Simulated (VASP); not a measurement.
OSZICAR of a VASP run on GaN (wurtzite):

### OSZICAR
```
       N       E                     dE             d eps       ncg     rms          rms(c)
DAV:   1     0.292674380252E+03    0.29267E+03   -0.20591E+04  1710   0.357E+03
DAV:   2     0.382727371560E+01   -0.28885E+03   -0.27900E+03  1732   0.582E+02
DAV:   3    -0.307365339117E+02   -0.34564E+02   -0.34354E+02  1770   0.163E+02
DAV:   4    -0.320046074919E+02   -0.12681E+01   -0.12641E+01  2148   0.322E+01
DAV:   5    -0.320262130880E+02   -0.21606E-01   -0.21600E-01  1758   0.388E+00    0.118E+01
DAV:   6    -0.271116044505E+02    0.49146E+01   -0.15592E+01  2926   0.696E+01    0.329E+00
DAV:   7    -0.271793988439E+02   -0.67794E-01   -0.24140E+00  1758   0.113E+01    0.280E+00
DAV:   8    -0.271421945178E+02    0.37204E-01   -0.39253E-01  2798   0.114E+01    0.938E-01
DAV:   9    -0.271127562919E+02    0.29438E-01   -0.15221E-01  2912   0.767E+00    0.221E-01
DAV:  10    -0.271136499616E+02   -0.89367E-03   -0.79665E-03  1952   0.962E-01    0.639E-02
DAV:  11    -0.271135361071E+02    0.11385E-03   -0.89327E-04  2644   0.715E-01    0.201E-02
DAV:  12    -0.271135408929E+02   -0.47858E-05   -0.91060E-05  2252   0.156E-01    0.858E-03
DAV:  13    -0.271135397907E+02    0.11023E-05   -0.12880E-05  2258   0.295E-02    0.290E-03
DAV:  14    -0.271135397545E+02    0.36122E-07   -0.11802E-06  1294   0.106E-02
   1 F= -.16457477E+02 E0= -.16457477E+02  d E =-.164575E+02
```

Q: Which electronic solver shows in the log?

A: It is blocked Davidson (ALGO = Normal, or the opening steps of other solvers). The INCAR had ALGO = Normal.

Q: Can the final energy be trusted as converged?

A: Self-consistency was reached. It stopped with EDIFF = 1E-6, NELM = 100, NSW = 40 and EDIFFG = -0.02 after 1 ionic step (LDA (Ceperley-Alder, Perdew-Zunger), plane waves, VASP's LDA PAW potentials (set 64)).

The compound is GaN in the wurtzite structure. This run is itself a relaxation under an external pressure of 45 GPa (PSTRESS = 450), so F and E0 in the last line are enthalpies: they include the pV term, which the energies of the electronic steps leave out.
